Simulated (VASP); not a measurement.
Calculation: LDA (Ceperley-Alder, Perdew-Zunger), VASP's LDA PAW potentials (set 64) (plane waves; VASP 6.6.1).

A VASP calculation is set up with these files.

### INCAR
```
! general
SYSTEM  = PbI2
PREC    = Accurate
ENCUT   = 400   ! plane-wave cut-off (eV)
LREAL   = .False.   ! projection in real space or not
LASPH   = .True.   ! aspherical one-centre terms

! electronic loop
EDIFF   = 1E-6   ! SCF stop (eV)
NELM    = 100
ALGO    = Normal   ! blocked Davidson
LMAXMIX = 4   ! l cut-off of mixed one-centre charges

! smearing
ISMEAR  = 0   ! Gaussian
SIGMA   = 0.05

! ions
IBRION  = 2   ! conjugate gradients
NSW     = 60   ! most ionic steps
ISIF    = 3   ! ions, shape and volume
EDIFFG  = -0.02   ! ionic stop

! output
LWAVE   = .False.
LCHARG  = .False.
```

KPOINTS:
```
Automatic mesh
0
Gamma
5 5 5
0 0 0
```

POSCAR:
```
PbI2
1.0
  2.2301445058   1.2875741909   6.8703948911
 -2.2301445058   1.2875741909   6.8703948911
  0.0000000000  -2.5751492825   6.8703948799
Pb I
1 2
Cartesian
  0.0000000000   0.0000000000   0.0000000000
 -0.0000000000  -0.0000006825  15.6169759228
 -0.0000000000  -0.0000002182   4.9942087393
```

POTCAR, in this order: Pb_d I (LDA.64 set). Program: vasp_std.

What VASP printed:

File OUTCAR:
```
 ion  position               nearest neighbor table
   1  0.000  0.000  0.000-   2 3.19   2 3.19   3 3.19   3 3.19   2 3.19   3 3.19
   2  0.758  0.758  0.758-   1 3.19   1 3.19   1 3.19
   3  0.242  0.242  0.242-   1 3.19   1 3.19   1 3.19
  LATTYP: Found a trigonal (rhomboedric) cell.
 ALAT       =     7.3371464326
 COS(alpha) =     0.8152256718
 Subroutine PRICEL returns:
 Original cell was already a primitive cell.
 Subroutine GETGRP returns: Found 12 space group operations
The static configuration has the point symmetry D_3d.
The dynamic configuration has the point symmetry D_3d.
 Subroutine INISYM returns: Found 12 space group operations
 Subroutine IBZKPT returns following result:
 Found     19 irreducible k-points:

 Following reciprocal coordinates:
            Coordinates               Weight
  0.000000  0.000000  0.000000      1.000000
  0.200000  0.000000 -0.000000      6.000000
  0.400000  0.000000 -0.000000      6.000000
  0.200000  0.200000 -0.000000      6.000000
  0.400000  0.200000  0.000000     12.000000
 -0.400000  0.200000  0.000000     12.000000
 -0.200000  0.200000  0.000000      6.000000
...
```

**OSZICAR**
```
       N       E                     dE             d eps       ncg     rms          rms(c)
DAV:   1     0.213822959653E+03    0.21382E+03   -0.10262E+04   684   0.112E+03
DAV:   2     0.841447915069E+01   -0.20541E+03   -0.19984E+03   808   0.306E+02
DAV:   3    -0.956624440195E+01   -0.17981E+02   -0.17580E+02   826   0.996E+01
DAV:   4    -0.101795473327E+02   -0.61330E+00   -0.61265E+00   930   0.230E+01
DAV:   5    -0.101902937052E+02   -0.10746E-01   -0.10746E-01   820   0.248E+00    0.404E+00
DAV:   6    -0.100484678848E+02    0.14183E+00   -0.34998E-01   870   0.455E+00    0.269E+00
DAV:   7    -0.100384730083E+02    0.99949E-02   -0.13721E-01   862   0.205E+00    0.929E-01
DAV:   8    -0.100367620100E+02    0.17110E-02   -0.20240E-02   808   0.131E+00    0.199E-01
DAV:   9    -0.100367555309E+02    0.64791E-05   -0.19595E-03   746   0.347E-01    0.685E-02
DAV:  10    -0.100367577512E+02   -0.22203E-05   -0.17419E-04   798   0.113E-01    0.238E-02
DAV:  11    -0.100367616259E+02   -0.38747E-05   -0.21276E-05   796   0.275E-02    0.855E-03
DAV:  12    -0.100367606626E+02    0.96331E-06   -0.64535E-06   682   0.190E-02
   1 F= -.10036761E+02 E0= -.10036761E+02  d E =-.100368E+02
       N       E                     dE             d eps       ncg     rms          rms(c)
DAV:   1    -0.100372754661E+02   -0.51384E-03   -0.16063E-02   850   0.170E+00    0.117E-01
DAV:   2    -0.100369035073E+02    0.37196E-03   -0.84615E-04   882   0.414E-01    0.467E-02
DAV:   3    -0.100368217230E+02    0.81784E-04   -0.27217E-04   890   0.218E-01    0.153E-02
DAV:   4    -0.100368200274E+02    0.16956E-05   -0.75529E-06   830   0.225E-02    0.125E-02
DAV:   5    -0.100368189174E+02    0.11100E-05   -0.19838E-06   562   0.176E-02    0.271E-03
DAV:   6    -0.100368189631E+02   -0.45730E-07   -0.57991E-07   350   0.720E-03
   2 F= -.10036819E+02 E0= -.10036819E+02  d E =-.583005E-04
```

**OUTCAR**
```
------------------------ aborting loop because EDIFF is reached ----------------------------------------
  FORCE on cell =-STRESS in cart. coord.  units (eV):
  Direction    XX          YY          ZZ          XY          YZ          ZX
  --------------------------------------------------------------------------------------
  Total        0.0281100      0.0281100     -0.0021490      0.0000000      0.0000000     -0.0000000
  in kB        0.3810075      0.3810075     -0.0291279      0.0000000      0.0000000     -0.0000000
  external PRESSURE =       0.2442957 kB  Pullay stress =       0.0000000 kB
  volume of cell :      118.21
      direct lattice vectors                 reciprocal lattice vectors
     2.229627600  1.287275756  6.864093623     0.224252696  0.129472358  0.048561892
    -2.229627600  1.287275756  6.864093623    -0.224252696  0.129472358  0.048561892
     0.000000000 -2.574552411  6.864093611     0.000000000 -0.258944717  0.048561875
 POSITION                                       TOTAL-FORCE (eV/Angst)
 -----------------------------------------------------------------------------------
      0.00000      2.57455     13.72819         0.000000      0.000000      0.000000
      0.00000     -0.00000     15.60160         0.000000      0.000000     -0.009578
      0.00000     -0.00000      4.99068         0.000000     -0.000000      0.009578
 -----------------------------------------------------------------------------------
    total drift:                                0.000000     -0.000000     -0.000000
  FREE ENERGIE OF THE ION-ELECTRON SYSTEM (eV)
  ---------------------------------------------------
  free  energy   TOTEN  =       -10.0368189631 eV

  energy  without entropy=      -10.0368189631  energy(sigma->0) =      -10.03681896

 reached required accuracy - stopping structural energy minimisation
```
(Selected blocks of OUTCAR.)

**CONTCAR**
```
PbI2
   1.00000000000000
     2.2296276001164146    1.2872757556323213    6.8640936228302332
    -2.2296276001164146    1.2872757556323213    6.8640936228302332
     0.0000000000000000   -2.5745524109436406    6.8640936114882845
  Pb              I
     1     2
Direct
     1.0000000000000000    1.0000000000000000    0.0000000000000000
     0.7576433183144338    0.7576433183144338    0.7576433183144338
     0.2423566816855662    0.2423566816855662    0.2423566816855662
```

The structure comes from a computed database's PbI2 entry (R-3m); how it stands against other phases isn't given here. This run relaxes it. Symmetry was kept, so distortions that lower it aren't found. The start is the result of an earlier pass.
